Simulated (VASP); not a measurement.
Output of a VASP run:

### OSZICAR
```
       N       E                     dE             d eps       ncg     rms          rms(c)
DAV:   1     0.216589718378E+03    0.21659E+03   -0.10279E+04   864   0.112E+03
DAV:   2     0.113708771808E+02   -0.20522E+03   -0.20133E+03  1004   0.309E+02
DAV:   3    -0.884181888980E+01   -0.20213E+02   -0.20100E+02  1132   0.105E+02
DAV:   4    -0.948634010105E+01   -0.64452E+00   -0.64329E+00  1162   0.229E+01
DAV:   5    -0.949871347966E+01   -0.12373E-01   -0.12371E-01  1084   0.259E+00    0.373E+00
DAV:   6    -0.934365463044E+01    0.15506E+00   -0.39458E-01  1130   0.484E+00    0.244E+00
DAV:   7    -0.933701188300E+01    0.66427E-02   -0.15085E-01  1030   0.216E+00    0.925E-01
DAV:   8    -0.933716916798E+01   -0.15728E-03   -0.20417E-02   940   0.137E+00    0.212E-01
DAV:   9    -0.933722107766E+01   -0.51910E-04   -0.20972E-03   954   0.383E-01    0.867E-02
DAV:  10    -0.933727730080E+01   -0.56223E-04   -0.22352E-04   914   0.129E-01    0.226E-02
DAV:  11    -0.933728357303E+01   -0.62722E-05   -0.25862E-05  1064   0.331E-02    0.107E-02
DAV:  12    -0.933728377163E+01   -0.19860E-06   -0.56322E-06   978   0.169E-02    0.272E-03
DAV:  13    -0.933728384109E+01   -0.69461E-07   -0.46936E-07  1006   0.427E-03
   1 F= -.93372838E+01 E0= -.93372838E+01  d E =0.000000E+00
```

### OUTCAR
```
------------------------ aborting loop because EDIFF is reached ----------------------------------------
  FORCE on cell =-STRESS in cart. coord.  units (eV):
  Direction    XX          YY          ZZ          XY          YZ          ZX
  --------------------------------------------------------------------------------------
  Total       -0.0172636     -0.0172636     -0.0251011      0.0000000      0.0000000      0.0000000
  in kB       -0.2204711     -0.2204712     -0.3205639      0.0000000      0.0000000      0.0000000
  external PRESSURE =      -0.2538354 kB  Pullay stress =       0.0000000 kB
  volume of cell :      125.46
      direct lattice vectors                 reciprocal lattice vectors
     2.269381995 -3.930685074  0.000000000     0.220324300 -0.127204289  0.000000000
     2.269381995  3.930685074  0.000000000     0.220324300  0.127204289  0.000000000
     0.000000000  0.000000000  7.032076050     0.000000000  0.000000000  0.142205516
  FREE ENERGIE OF THE ION-ELECTRON SYSTEM (eV)
  ---------------------------------------------------
  free  energy   TOTEN  =        -9.3372838411 eV

  energy  without entropy=       -9.3372838411  energy(sigma->0) =       -9.33728384

 total charge

# of ion       s       p       d       tot
------------------------------------------
    1        1.487   0.500   9.836  11.823
    2        1.514   2.750   0.012   4.275
    3        1.514   2.750   0.012   4.275
--------------------------------------------------
tot          4.515   5.999   9.860  20.373
```
(Selected blocks of OUTCAR.)

### POSCAR
```
PbI2
1
    2.2693819954    -3.9306850743     0.0000000000
    2.2693819954     3.9306850743    -0.0000000000
    0.0000000000     0.0000000000     7.0320760500
Pb I
1 2
Direct
  0.0000000000   0.0000000000   0.0000000000
  0.3333330000   0.6666670000   0.2655665747
  0.6666670000   0.3333330000   0.7344334253
```

Task: Reconstruct the remaining input files.

Result: One answer among several that fit: the input of the run itself, PBEsol GGA, plane waves, VASP's PBE PAW potentials (set 64).

KPOINTS:
```
Automatic mesh
0
Gamma
6 6 4
0 0 0
```

### INCAR
```
ALGO = Normal
EDIFF = 1E-7
ENCUT = 400
GGA = PS
ISIF = 2
ISMEAR = -5
LASPH = .TRUE.
LCHARG = .TRUE.
LMAXMIX = 4
LORBIT = 11
LREAL = .FALSE.
LWAVE = .FALSE.
NEDOS = 601
NELM = 100
PREC = Accurate
SYSTEM = PbI2
```

POTCAR, in this order: Pb_d I (PBE.64 set). Program: vasp_std.

Without a dispersion term in the relaxation, distances and binding between the weakly bound layers, chains or molecules are unreliable, and so is what depends on them.

The compound is PbI2 in the 1T layered structure. It was relaxed first.
